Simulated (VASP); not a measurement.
All values below come from PBE GGA, VASP's PBE PAW potentials (set 64) (plane waves; VASP).

Input for VASP

**INCAR**
```
# general
SYSTEM =Gd
PREC   =Accurate
ENCUT  =480
LREAL  =.False.
LASPH  =.True.

# electronic loop
EDIFF  =1E-7
NELM   =100
ALGO   =Normal
LMAXMIX=6

# smearing
ISMEAR =1
SIGMA  =0.1

# functional
GGA    =PE

# ions
ISIF   =2

# output
LWAVE  =.False.
LCHARG =.False.
```

POSCAR:
```
Gd
1.0
  1.8273845552  -3.1651226744   0.0000000000
  1.8273845552   3.1651226744   0.0000000000
  0.0000000000   0.0000000000   5.7100685706
Gd
2
Cart
  1.8273845552   1.0550430015   1.4525171424
  1.8273845552  -1.0550430015   4.2825514279
```

KPOINTS:
```
Automatic mesh
0
Gamma
10 10 6
0 0 0
```

POTCAR, in this order: Gd_3 (PBE.64 set). Program: vasp_std.

The 4f electrons are frozen in the core of the lanthanide potential, so the 4f levels and their magnetism are missing. The run is not spin-polarised, though real Gd is a ferromagnetic metal.

Problem. Estimate the energy per atom (σ→0), largest force, band gap (on the k-mesh).

Solution. 
```
Quantity                                                    Result
------------------------  ----------------------------------------
energy per atom (σ→0)                               -4.582 eV/atom
band gap (on the k-mesh)  none (metal, semimetal or under 0.01 eV)
largest force                                           0.063 eV/Å
```

File OSZICAR:
```
...
DAV:   7    -0.916397710822E+01   -0.81998E-02   -0.41569E-02  2092   0.163E+00    0.223E-01
DAV:   8    -0.916375457523E+01    0.22253E-03   -0.16884E-03  2382   0.318E-01    0.132E-01
DAV:   9    -0.916365712465E+01    0.97451E-04   -0.87972E-04  2102   0.217E-01    0.709E-02
DAV:  10    -0.916364671379E+01    0.10411E-04   -0.43906E-05  2313   0.487E-02    0.109E-02
DAV:  11    -0.916364738422E+01   -0.67043E-06   -0.42558E-06  2421   0.170E-02    0.152E-02
DAV:  12    -0.916364800380E+01   -0.61957E-06   -0.74883E-07  2352   0.577E-03    0.163E-03
DAV:  13    -0.916364801883E+01   -0.15032E-07   -0.27267E-08  1341   0.128E-03
   1 F= -.91636480E+01 E0= -.91644080E+01  d E =0.227992E-02
```

The compound is Gd in the hcp structure. This cell was strained or had an atom moved on purpose.
